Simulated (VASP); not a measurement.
# WH₂O₃F₂: constrained RPA: how the levels kept from screening move one pair's Coulomb integrals

WH₂O₃F₂, molecule in box, 8 atoms in the cell. PBE, constrained RPA for the effective Coulomb interaction; PAW potentials O_GW, W_sv_GW, F_GW, H_GW (PBE set).

Room added around the molecule (Å): 8; Target states: HOMO and LUMO; Empty bands asked for: 424; Cutoff of the response function (eV): 80.

## Input

INCAR.step1:
```
ENCUT = 490
PREC = Accurate
ISMEAR = -1
SIGMA = 0.02
LASPH = True
EDIFF = 1E-7
GGA = PE
ALGO = Normal
NELM = 150
LWAVE = True
LCHARG = False
```

INCAR.step2, as INCAR.step1 but for:
```
- NELM = 150
+ NELM = 40
+ NELMIN = 12
+ NBANDS = 448
+ LOPTICS = True
```

INCAR.step3:
```
ENCUT = 490
PREC = Accurate
ISMEAR = -1
SIGMA = 0.02
LASPH = True
GGA = PE
ALGO = CRPA
NBANDS = 448
ENCUTGW = 80
PRECFOCK = Fast
LOCALIZED_BASIS = BLOCH
LWAVE = False
LCHARG = False
NTARGET_STATES = 24 25
```

INCAR.step4, as INCAR.step3 but for:
```
+ NCRPA_BANDS = 24 25
```

INCAR.step5 to INCAR.step6 change the same tag again: NCRPA_BANDS = 23 24 25 26, 22 23 24 25 26 27.

KPOINTS:
```
k-points
0
Gamma
  1 1 1
```

POSCAR:
```
H2WO3F2
1.0
   11.2300000000      0.0000000000      0.0000000000
    0.0000000000     11.2300000000      0.0000000000
    0.0000000000      0.0000000000     11.1900000000
O W F H
3 1 2 2
Direct
    0.3562466600      0.4246260100      0.6426675600
    0.6063624200      0.4695057900      0.5994325300
    0.4704496900      0.3563178900      0.4394682800
    0.4491941200      0.4867720400      0.5428462900
    0.3636732000      0.5562110400      0.4165281400
    0.4632368700      0.6436821100      0.5937578200
    0.6437533400      0.3929341000      0.6067873200
    0.4949198600      0.3573686600      0.3573324400
```

Commands (each step's output is kept before the next begins):
```
cat potpaw_PBE.64/O_GW/POTCAR potpaw_PBE.64/W_sv_GW/POTCAR potpaw_PBE.64/F_GW/POTCAR potpaw_PBE.64/H_GW/POTCAR > POTCAR
cp INCAR.step1 INCAR
mpirun -np 4 vasp_std > vasp.out
cp INCAR.step2 INCAR
mpirun -np 4 vasp_std > vasp.out
cp INCAR.step3 INCAR
mpirun -np 4 vasp_std > vasp.out
rm WFULL*.tmp
cp INCAR.step4 INCAR
mpirun -np 4 vasp_std > vasp.out
rm WFULL*.tmp
cp INCAR.step5 INCAR
mpirun -np 4 vasp_std > vasp.out
rm WFULL*.tmp
cp INCAR.step6 INCAR
mpirun -np 4 vasp_std > vasp.out
```

## Result

- Smallest screened Coulomb mean in the table (eV): 7.21
- Largest (eV): 7.24

The same integrals with different levels kept from screening:

| Transitions left out of the screening | Number of target states | Screened Coulomb mean (eV) | Screened exchange between states (eV) | Bare exchange between states (eV) |
|---|---|---|---|---|
| nothing | 2 | 7.21 | 0.25 | 0.66 |
| HOMO and LUMO (bands 24 to 25) | 2 | 7.21 | 0.29 | 0.66 |
| HOMO-1 to LUMO+1 (bands 23 to 26) | 2 | 7.22 | 0.31 | 0.66 |
| HOMO-2 to LUMO+2 (bands 22 to 27) | 2 | 7.24 | 0.34 | 0.66 |

Target levels:

| Band | Energy (eV) | Occupation |
|---|---|---|
| 24 | -7.67 | 1.00 |
| 25 | -3.52 | 0.00 |

VASP 6.6.1 took 469 s on 4 cores (Intel Xeon Platinum 8259CL @ 2.50GHz (Skylake/Cascade Lake)), a shared host.
